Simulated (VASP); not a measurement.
Computed with PBE GGA, VASP's PBE PAW potentials (set 64) (plane waves; VASP 6.6.1).

VASP input:

File POSCAR:
```
MgC62
1.0
  7.1465551589   0.0000000000   0.0000000000
  0.0000000000   7.1465551589   0.0000000000
  0.0000000000   0.0000000000   7.1465551589
C Mg
62 1
Direct
  0.4995174652   0.9997531727   0.9994056606
  0.6215970621   0.1271024765   0.1267403738
  0.7478475387   0.2523380217   0.0019769852
  0.8729795264   0.3786583598   0.1267974693
  0.7478223477   0.0023133323   0.2519838177
  0.8729468089   0.1271299836   0.3783321555
  0.9988380826   0.0012914432   0.0010206779
  0.1225517169   0.1266783017   0.1263974059
  0.2469881450   0.2505890349   0.9991636956
  0.3724871211   0.3745480946   0.1240121280
  0.4996010498   0.5005582220   0.0001516806
  0.6256422220   0.6278012916   0.1239048781
  0.7495145389   0.7531943344   0.9990305507
  0.8735053821   0.8775514700   0.1263024098
  0.2470119855   0.9994758048   0.2502781100
  0.3725353470   0.1243327218   0.3742517702
  0.4858540526   0.2390936770   0.2387020358
  0.7607808213   0.5143734571   0.2387547947
  0.8757223570   0.6276230500   0.3741183493
  0.4996434366   0.0004621268   0.5002654971
  0.6256830848   0.1241699390   0.6275327678
  0.7607516066   0.2390816554   0.5140673659
  0.8757180483   0.3744294022   0.6273348875
  0.7495755937   0.9993391720   0.7528453440
  0.8735671980   0.1265986658   0.8772225722
  0.0004172815   0.5006346519   0.9994416027
  0.1229248428   0.6262266218   0.1232176417
  0.2500979259   0.7500672171   0.9988473944
  0.3739444310   0.8772891790   0.1232311441
  0.9977761107   0.2523881980   0.2520746422
  0.1237702941   0.3762814388   0.3759819830
  0.2477312263   0.5022629936   0.2488131317
  0.3627325767   0.6376280927   0.3620840102
  0.4978813262   0.7525660713   0.2486469499
  0.6238826781   0.8764323422   0.3758852981
  0.0003993785   0.9997235847   0.5003269928
  0.1229494238   0.1235507988   0.6258730332
  0.2478411778   0.2491304630   0.5020050121
  0.3627835125   0.3623405497   0.6373294010
  0.6377428584   0.6376587662   0.6373110975
  0.7509795402   0.7524292193   0.5018463035
  0.8766083473   0.8771940087   0.6258324752
  0.2501031646   0.9991010234   0.7497853137
  0.3739804705   0.1235216652   0.8770043374
  0.4979337640   0.2489258479   0.7523127461
  0.6239357990   0.3761970581   0.8761492231
  0.7509621184   0.5021320496   0.7521307619
  0.8765660344   0.6261812358   0.8768735409
  0.0007036147   0.7531608505   0.2502420069
  0.1231951681   0.8769430150   0.3758481073
  0.9995949400   0.5004404693   0.5001466776
  0.1257508419   0.6242884608   0.6240101751
  0.2505473468   0.7495798273   0.4977463369
  0.3757435566   0.8744043713   0.6240473372
  0.0007628670   0.2505529691   0.7528625136
  0.1232027162   0.3761672173   0.8766121211
  0.2506602064   0.4980428240   0.7493067176
  0.3757339320   0.6243833081   0.8741191115
  0.5019926378   0.7496105164   0.7493092715
  0.6239848220   0.8769225301   0.8766050969
  0.0010450907   0.7499876064   0.7497205473
  0.1248087372   0.8752907368   0.8750291689
  0.5617287016   0.4384300098   0.4379983915
```

INCAR:
```
# general
SYSTEM     = MgC62
PREC       = Normal
ENCUT      = 400   # plane-wave cut-off (eV)
LREAL      = Auto   # projection in real space or not
LASPH      = .True.   # aspherical one-centre terms
ISYM       = 0
NELECT     = 251.0

# electronic loop
EDIFF      = 1E-6
NELM       = 100   # most electronic steps
NELMIN     = 4
ALGO       = Fast

# smearing
ISMEAR     = 0
SIGMA      = 0.05   # width (eV)

# functional
GGA        = PE

# spin
ISPIN      = 2   # spin-polarised
MAGMOM     = 63*0.0476
NUPDOWN    = 3

# output
LWAVE      = .True.
LCHARG     = .False.
LORBIT     = 11   # lm-projected

# other
LHYPERFINE = .True.
```

File KPOINTS:
```
Automatic
0
gamma
1 1 1
```

POTCAR, in this order: C Mg (PBE.64 set). Program: vasp_gam. Read from the step before: WAVECAR.

At this cut-off the stress carries a Pulay error, which pulls relaxed volumes low. The cell is charged, with a uniform compensating background. NUPDOWN holds the cell in a quartet, which need not be the defect's lowest spin state, and the smearing shares one spin-down electron between two nearly degenerate levels.  The supercell is sampled at Γ alone, which is coarse: total energies, pressure and levels can be off, energies of defects by several tenths of an eV.

### Question
Predict the energy per atom (σ→0), pressure.

### Answer

- energy per atom (σ→0): -8.590 eV/atom
- pressure: 11.47 GPa

OSZICAR:
```
...
DAV:   1    -0.541171221193E+03   -0.54117E+03   -0.72171E-03   872   0.123E-01    0.302E-01
RMM:   2    -0.541169690242E+03    0.15310E-02   -0.82087E-03   688   0.154E-01    0.151E-01
RMM:   3    -0.541171225811E+03   -0.15356E-02   -0.15842E-03   707   0.926E-02    0.336E-01
RMM:   4    -0.541170457729E+03    0.76808E-03   -0.11775E-03   683   0.598E-02    0.426E-02
RMM:   5    -0.541170470447E+03   -0.12718E-04   -0.17430E-04   709   0.283E-02    0.907E-03
RMM:   6    -0.541170473046E+03   -0.25998E-05   -0.17459E-05   685   0.103E-02    0.521E-03
RMM:   7    -0.541170473993E+03   -0.94644E-06   -0.66274E-06   575   0.502E-03
   1 F= -.54117047E+03 E0= -.54115642E+03  d E =-.281018E-01  mag=     3.0000
```

The cell is a supercell with a defect, built from C (diamond): Mg_C-vac_C, charge -1.
